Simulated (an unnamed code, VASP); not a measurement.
# SnSeS (1T-SnSSe bilayer, AA): VASP beside the unnamed code

Wanted: the spread between two codes on one cell, functional and k mesh. Of the first pair: The structure shown is the start of the unnamed-code relaxation below; VASP solves that cell, so the two are compared at the walk's first step.

Main program and level: unnamed code; plane waves, with VASP 6.6.1 beside it; PBE with D3(BJ).

## (1) The starting structure

The cell holds 6 atoms: 2 Se, 2 Sn and 2 S. Its edges and angles: a = 3.785 Å, b = 3.785 Å, c = 45.246 Å, α = 90.0°, β = 90.0°, γ = 120.0°. Vacuum lies along c.

## (2) the unnamed code: relaxation, PBE with D3(BJ)

The unnamed code runs on its default PAW (the set named soft_2) files.

The two programs are compared at the cell with which this relaxation starts, whose forces are those of its first step.

input.yaml reads:

```yaml
crystal:
  lattice:
    - [3.785, 0.0, 0.0]
    - [-1.8925, 3.2779061533, 0.0]
    - [0.0, 0.0, 45.245742039]
  atoms:
    - { symbol: Se, position: [0.6666666667, 0.3333333333, 0.4210340939] }
    - { symbol: Sn, position: [0.0, 0.0, 0.446526964] }
    - { symbol: S, position: [0.3333333333, 0.6666666667, 0.466295171] }
    - { symbol: Se, position: [0.6666666667, 0.3333333333, 0.533704829] }
    - { symbol: Sn, position: [0.0, 0.0, 0.5591976993] }
    - { symbol: S, position: [0.3333333333, 0.6666666667, 0.5789659061] }
  periodic: [true, true, false]
kpoints:
  mp_grid: { grid: [12, 12, 1] }
hamiltonian:
  xc: pbe
  dispersion: d3bj
scf:
  occupations: { method: fermi_dirac, width: 0.05 }
  convergence: { dr2_threshold: 1.0e-09 }
relax:
  f_tol: 0.004
  max_steps: 90
  cell: {}
output:
  write_potential: true
  write_density: true
  volumetric_format: npy
```

Launch:

```sh
$ dft run input.yaml --threads 4 --pin off --max-ram 8192MiB --backend cpu --events-out ev --progress --plain --runs-dir out
```

Numbers of over 12 decimals in the logs are rounded to 6 here.

The log of the run:

```text
Warning: relax.cell: scf.convergence.dr2_threshold = 1e-9 eV is looser than the 2.04097967491e-10 eV advised for a relaxation that steers and ends on the stress (1e-10 eV for each atom of the cell: 6, times the square of relax.cell.stress_2d_tol = 0.05 N/m over 17.1 Å (the atoms' height at the walk's start and 5 Å past either face), 2.916e-2 GPa, over a crystal's default 0.05). What an SCF threshold leaves in a stress goes as its square root, and in the free energy as the threshold itself, and one threshold admits the most on a small cell: [figures from the program's tests cut] Set scf.convergence.dr2_threshold to 2.04097967491e-10 eV or tighter. [rest of the remark cut]
Engine: dft, x86_64-unknown-linux-gnu
Pseudopotentials: kind: paw
Pseudopotential: Se, paw, valence charge 16, recommended cutoff 420 eV (normal), Se.paw
Pseudopotential: Sn, paw, valence charge 14, recommended cutoff 420 eV (normal), Sn.paw
Pseudopotential: S, paw, valence charge 6, recommended cutoff 420 eV (normal), S.paw
Functional definition: PBE
  parameter kappa = 0.804
  parameter beta = 0.066725
  exchange = pbe_x(kappa = kappa, mu = beta*pi^2/3)
  correlation = pbe_c(beta = beta)
Crystal: 6 atoms, lattice volume = 561.358 Å³
Basis set: ecut = 420 eV, 10987 PW (Γ), exchange–correlation on 54×54×640 points (8 copies of the dense FFT grid, shifted against one another)
Bands: 44, of which v1, the nominal top of the filled ones, is band 36 counted from 1 (35 counted from 0)
Symmetry: 6 space group operations
Space group: P3m1 (ITA 156), of the structure as read, at distance tolerance 8.2e-5 Å
k-points: 19 of 144 (time reversal used)
Non-local potential: Se, projectors of the file, l = 0: 2, l = 1: 2, l = 2: 3, l = 3: 1
Non-local potential: Sn, projectors of the file, l = 0: 2, l = 1: 2, l = 2: 2, l = 3: 2
Non-local potential: S, projectors of the file, l = 0: 2, l = 1: 2, l = 2: 2
PAW form: soft (Blöchl's): semilocal exchange-correlation on the pseudo side does not see the compensation charge
PAW one-centre angular grid: Se, 590 points (default); XC on 64 Gauss nodes
PAW one-centre angular grid: Sn, 590 points (default); XC on 64 Gauss nodes
PAW one-centre angular grid: S, 110 points (default); XC on 64 Gauss nodes
Initial density: superposition of atomic densities (neutral atoms: chi_scale 0, normalization atom), corrected by the library's trained network
Initial wavefunctions: pseudopotential atomic-orbital guess
Functional: x = pbe(κ = 0.804, μ = 0.219515), c = pbe(β = 0.066725)
SCF iter   1: F=—  HF=-24789.239287 eV  |F-HF|=—  |Δ(HF+E_count)|=         —  Δρ=2.27e-3  dr2=6.59e-2  ethr=1.77e-3  ⟨swp⟩=16.9  Hψ=5927  notcnv=0  defer=17
preconditioner: auto → Resta (q_TF=auto, 1.937 Å⁻¹)  ε∞=1.5  [insulator: Δε(μ)=0.927 eV  Ē_g=16.733 eV  σ=0.050 eV  W_gap=1.00  n_scr=56 (ndim 8)  ℏωp=11.3 eV  f_vac=0.760  D(μ)=0.00/eV (n_scr^D=0)  ε∞_Penn≈1.5  vacuum switching on, ρ_ref=2.0e-2 e/Å³]
SCF iter   2: F=—  HF=-24789.224903 eV  |F-HF|=—  |Δ(HF+E_count)|=   1.44e-2  Δρ=1.03e-3  dr2=3.47e-2  ethr=9.16e-5  ⟨swp⟩=4.2  Hψ=1953  notcnv=0  defer=52
SCF iter   3: F=—  HF=-24789.221256 eV  |F-HF|=—  |Δ(HF+E_count)|=   3.65e-3  Δρ=5.31e-4  dr2=9.20e-3  ethr=4.82e-5  ⟨swp⟩=3.7  Hψ=1376  notcnv=0  defer=52
SCF iter   4: F=—  HF=-24789.220467 eV  |F-HF|=—  |Δ(HF+E_count)|=   7.89e-4  Δρ=2.79e-4  dr2=1.06e-3  ethr=1.28e-5  ⟨swp⟩=2.4  Hψ=1027  notcnv=0  defer=52
SCF iter   5: F=—  HF=-24789.220759 eV  |F-HF|=—  |Δ(HF+E_count)|=   2.92e-4  Δρ=1.32e-4  dr2=5.73e-4  ethr=1.48e-6  ⟨swp⟩=3.3  Hψ=1508  notcnv=0  defer=52
SCF iter   6: F=—  HF=-24789.220754 eV  |F-HF|=—  |Δ(HF+E_count)|=   4.70e-6  Δρ=5.77e-5  dr2=1.56e-5  ethr=7.96e-7  ⟨swp⟩=2.7  Hψ=1025  notcnv=0  defer=52
SCF iter   7: F=—  HF=-24789.220722 eV  |F-HF|=—  |Δ(HF+E_count)|=   3.27e-5  Δρ=1.98e-5  dr2=1.69e-6  ethr=2.17e-8  ⟨swp⟩=3.5  Hψ=1923  notcnv=0  defer=52
SCF iter   8: F=—  HF=-24789.220777 eV  |F-HF|=—  |Δ(HF+E_count)|=   5.54e-5  Δρ=6.14e-6  dr2=1.72e-7  ethr=2.35e-9  ⟨swp⟩=3.4  Hψ=1778  notcnv=0  defer=52
SCF iter   9: F=—  HF=-24789.220777 eV  |F-HF|=—  |Δ(HF+E_count)|=   1.44e-7  Δρ=1.76e-6  dr2=1.36e-8  ethr=2.39e-10  ⟨swp⟩=3.3  Hψ=1547  notcnv=0  defer=52
SCF iter  10: F=—  HF=-24789.220777 eV  |F-HF|=—  |Δ(HF+E_count)|=   2.84e-8  Δρ=5.17e-7  dr2=1.72e-9  ethr=1.90e-11  ⟨swp⟩=3.5  Hψ=1817  notcnv=0  defer=52
[...]
Crystal: 6 atoms, lattice volume = 550.926 Å³
[...]
preconditioner: auto → Resta (q_TF=auto, 1.944 Å⁻¹)  ε∞=1.5  [insulator: Δε(μ)=0.807 eV  Ē_g=15.722 eV  σ=0.050 eV  W_gap=1.00  n_scr=44 (ndim 8)  ℏωp=11.4 eV  f_vac=0.723  D(μ)=0.00/eV (n_scr^D=0)  ε∞_Penn≈1.5  vacuum switching on, ρ_ref=1.8e-2 e/Å³]
[...]
SCF iter   5: F=—  HF=-24794.471060 eV  |F-HF|=—  |Δ(HF+E_count)|=   4.56e-5  Δρ=5.97e-6  dr2=9.48e-7  ethr=2.43e-9  ⟨swp⟩=3.4  Hψ=1432  notcnv=0
SCF iter   6: F=—  HF=-24794.471060 eV  |F-HF|=—  |Δ(HF+E_count)|=   5.99e-8  Δρ=3.57e-6  dr2=1.64e-7  ethr=1.32e-9  ⟨swp⟩=1.5  Hψ=904  notcnv=0
SCF iter   7: F=—  HF=-24794.471060 eV  |F-HF|=—  |Δ(HF+E_count)|=   3.59e-9  Δρ=1.08e-6  dr2=8.19e-9  ethr=2.28e-10  ⟨swp⟩=2.4  Hψ=1120  notcnv=0
SCF iter   8: F=-24794.471060 eV  HF=-24794.471060 eV  |F-HF|=6.00e-10  |Δ(HF+E_count)|=   2.91e-9  Δρ=2.38e-7  dr2=6.25e-10  ethr=1.39e-12  ⟨swp⟩=10.2  Hψ=6797  notcnv=0
SCF 10 converged in 8 iterations: F = -24794.471060 eV  dr2 = 6.25e-10
relax step  10: F+E_penalty+E_count = -24794.47105972 eV  Δ(F+E_penalty+E_count) = -5.646e-5 eV  max|allowed force component| = 2.048e-3 eV/Å  Δτ_max = 0.0035 Å  P = +0.014 N/m  Ω = 550.926 Å³  energy of the carried Pulay correction = +3.436e-5 eV  fix = [c, alpha, beta]  reactions: c +0.000 N/m  (8 SCF iters, accepted)
iter 1 solved again at ethr=4.90e-7 eV; its pass at ethr=3.10e-3 eV (dr2=3.53e-4 eV) is discarded
SCF iter   1: F=—  HF=-24794.470955 eV  |F-HF|=—  |Δ(HF+E_count)|=         —  Δρ=1.24e-6  dr2=8.26e-9  ethr=4.90e-7  ⟨swp⟩=5.4  Hψ=8462  notcnv=0
eigensolver tolerance schedule: the retry pair's looser diagonalisation over-reported the residual by 42691.50 of it (diagonalisation noise at an unbounded share of the residual, at the tolerance the schedule requests for it); recorded, not acted on — ethr = c·dr2/N_el stays at c = 1.0e-1
preconditioner: auto → Resta (q_TF=auto, 1.944 Å⁻¹)  ε∞=1.5  [insulator: Δε(μ)=0.806 eV  Ē_g=15.722 eV  σ=0.050 eV  W_gap=1.00  n_scr=44 (ndim 8)  ℏωp=11.4 eV  f_vac=0.723  D(μ)=0.00/eV (n_scr^D=0)  ε∞_Penn≈1.5  vacuum switching on, ρ_ref=1.8e-2 e/Å³]
SCF iter   2: F=—  HF=-24794.471026 eV  |F-HF|=—  |Δ(HF+E_count)|=   7.13e-5  Δρ=9.38e-7  dr2=9.08e-9  ethr=1.15e-11  ⟨swp⟩=6.7  Hψ=3567  notcnv=0
SCF iter   3: F=—  HF=-24794.471026 eV  |F-HF|=—  |Δ(HF+E_count)|=   2.39e-9  Δρ=5.59e-7  dr2=2.12e-9  ethr=1.15e-11  ⟨swp⟩=2.5  Hψ=1176  notcnv=0
SCF iter   4: F=—  HF=-24794.471026 eV  |F-HF|=—  |Δ(HF+E_count)|=  7.64e-11  Δρ=4.47e-7  dr2=2.00e-9  ethr=2.94e-12  ⟨swp⟩=2.6  Hψ=1237  notcnv=0
SCF iter   5: F=-24794.471026 eV  HF=-24794.471026 eV  |F-HF|=3.71e-10  |Δ(HF+E_count)|=  1.60e-10  Δρ=2.12e-7  dr2=3.66e-10  ethr=1.39e-12  ⟨swp⟩=13.3  Hψ=6709  notcnv=0
SCF 11 converged in 5 iterations: F = -24794.471026 eV  dr2 = 3.66e-10
relax step  11: F+E_penalty+E_count = -24794.47102603 eV  Δ(F+E_penalty+E_count) = +3.370e-5 eV  max|allowed force component| = 2.029e-3 eV/Å  Δτ_max = 0.0000 Å  P = +0.014 N/m  Ω = 550.926 Å³  fix = [c, alpha, beta]  reactions: c +0.000 N/m  stress off target by 1.37e-2 N/m on what of the cell is left free  SCF on the basis re-selected at this cell (its energy is not comparable with the rows above)  (5 SCF iters)
basis re-selected at this cell: Δ(F+E_penalty+E_count) = +3.370e-5 eV, ΔP = +0.000 N/m vs the last step (what re-selecting the basis moved, of the pressure what is left beyond the Pulay correction that the steps carried, after the strain that the cell walked since its last selection, with what the two solves' SCF thresholds leave and, on support functions, any second-order correction that the steps lacked; it is no m [...]
SCF converged after 5 iterations
Free energy (F): -24794.471026 eV
Harris-Foulkes:  -24794.471026 eV  (|F-HF|=3.71e-10)
Internal energy: -24794.471000 eV  (E = F + TS)
E sigma→0 (E₀):  -24794.471013 eV
Entropy (-TS):   -0.000026 eV (-0.004 meV/atom)
Fermi energy:    -5.679683 eV
--- Per-component energies (eV) ---
  E_band       = -1960.990878
  E_kinetic    = 824.248681
  E_local      = -301448.998846  (includes V_loc(G=0)·N_el)
  E_nonlocal   = -1195.664907
  E_hartree    = 150359.039646
  E_xc         = -1164.029597
  E_vxc        = -559.351440  (∫ρ·V_xc dr)
  E_paw        = -13306.635222  (= ΣΔE_a)
  E_vpaw       = -299.299012  (= ΣTr[D̂ρ^β])
  E_aug_tail   = -0.001197  (compensation charges beyond the density's cutoff)
  E_ewald      = 141139.325110
  E_disp       = -1.754668  (pairwise vdW)
  E_smearing   = -0.000026  (= −TS)
  E_closure    = -0.000000  (closes the sum)
  Σ components = -24794.471026   (vs F -24794.471026, Δ=0.00e0)
--- Forces (eV/Å), atoms counted from 1 ---
  atom   1  Se     0.00000000     0.00000000     0.00128946
  atom   2  Sn    -0.00000000     0.00000000    -0.00059871
  atom   3  S      0.00000000    -0.00000000    -0.00175423
  atom   4  Se     0.00000000     0.00000000     0.00202829
  atom   5  Sn    -0.00000000     0.00000000    -0.00007827
  atom   6  S      0.00000000    -0.00000000    -0.00088845
  max |Σ_I F_I| component: 1.91e-6 eV/Å
--- 2D stress c σ (N/m, compression-positive) ---
        0.013703       0.000000       0.000000
        0.000000       0.013703       0.000000
        0.000000       0.000000       0.000000
  P = ½ c Tr σ = 0.0137 N/m
--- Band table (eV; the first three rows and the last of 19) ---
  k-point 0: bands = [... 32 lower, -6.2699, -6.2699, -6.1100, -6.1100, -4.6849, -3.8950, -2.9636, -2.7035, ... 4 higher]
  k-point 1: bands = [... 32 lower, -6.6877, -6.4482, -6.2915, -6.1137, -4.2637, -3.7582, -2.5365, -2.3101, ... 4 higher]
  k-point 2: bands = [... 32 lower, -7.3171, -6.5587, -6.3779, -6.1608, -3.9983, -3.6891, -2.2065, -1.8396, ... 4 higher]
  k-point 18: bands = [... 32 lower, -7.5820, -7.4187, -6.8576, -6.7313, -4.5385, -3.8736, -1.1364, -1.0320, ... 4 higher]
  the weakly bound empty levels are not read free of the cell's end (no_gap_told)
--- Relaxed structure (9 steps of the walk, 9 accepted, 2 SCFs on fresh bases) ---
  F+E_penalty+E_count = -24794.47102603 eV   max|allowed force component| = 2.029e-3 eV/Å   (the final SCF, on the basis selected at the relaxed cell)
  cell:  # Å, volume = 550.9259 Å³
    - [3.749665, 2.6153360966630795e-18, 0]
    - [-1.874832, 3.247305, 0]
    - [0, 0, 45.245742039]
  atoms:
    - { symbol: Se, position: [0.666667, 0.333333, 0.401050] }
    - { symbol: Sn, position: [-2.1491092943589974e-17, 0, 0.436811] }
    - { symbol: S, position: [0.333333, 0.666667, 0.469114] }
    - { symbol: Se, position: [0.666667, 0.333333, 0.531665] }
    - { symbol: Sn, position: [1.8127344558904932e-17, 0, 0.567393] }
    - { symbol: S, position: [0.333333, 0.666667, 0.599692] }
```

Wall time 5.4 min (4 threads of Intel Xeon at 2.50GHz (Skylake/Cascade Lake), shared host); peak memory 1.1 GiB.

The column dr2 measures how far the density is from self-consistency, as an energy; F and HF (Harris–Foulkes) agree once it is small.

(Continued in part 2 of 2.)

[Lines on the potential files, build, host, timing and source positions are cut from VASP's logs without a mark.]

[Logs are printed without paths, hosts, clocks, repeated set-up lines and the standing remarks that a program may print on its own settings, such as how far it seeks lower states.]

[Hosts, paths, dates, database ids (printed as entryN), source tags and the programs' standing remarks are cut or masked in the printed files.]

[VASP runs that did not converge can be left out without a line of their own.]
